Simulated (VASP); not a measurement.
VASP runs on Zn (hcp) share one base input (PBE GGA, plane waves, VASP's PBE PAW potentials (set 64)) and change the settings named in each case.

File POSCAR:
```
Zn
1
    1.3566000000    -2.3497010000     0.0000000000
    1.3566000000     2.3497010000     0.0000000000
    0.0000000000     0.0000000000     5.0490000000
Zn
2
Direct
  0.3333330000   0.6666670000   0.2500000000
  0.6666670000   0.3333330000   0.7500000000
```

**INCAR**
```
SYSTEM = Zn
PREC = Accurate
ENCUT = 400
EDIFF = 1E-6
NELM = 100
ALGO = Normal
LREAL = .FALSE.
LASPH = .TRUE.
ISMEAR = 1
SIGMA = 0.1
GGA = PE
LMAXMIX = 4
LWAVE = .FALSE.
LCHARG = .FALSE.
ISIF = 2
```

### KPOINTS
```
Automatic mesh
0
Gamma
14 14 7
0 0 0
```

POTCAR, in this order: Zn (PBE.64 set). Program: vasp_std.

```tsv
change	pressure (GPa)	electronic steps
base run	-4.08	11
EDIFF = 1E-2	?	7
EDIFF = 1E-3	-3.85	9
EDIFF = 1E-4	-3.16	9
EDIFF = 1E-5	-4.06	10
EDIFF = 1E-8	-4.09	13
```

**Question.** What belongs in the gaps?

**Answer.** 
- EDIFF = 1E-2, pressure (GPa): 7.71. The loop stopped after 7 steps, before the density was self-consistent, so the size and sign of this value are an accident of where it stopped; the converged pressure is -4.08 GPa. Stress is first order in the error of the density and converges more slowly than the energy.

Left out are runs that ran out of time, are held back, or changed the cell or the kind of run, fixed moments of cells without a moment, rows past the twelfth, gaps on odd meshes, pressures of charged cells and columns that move by less than the noise.

The compound is Zn in the hcp structure. The cell was not relaxed at this level.
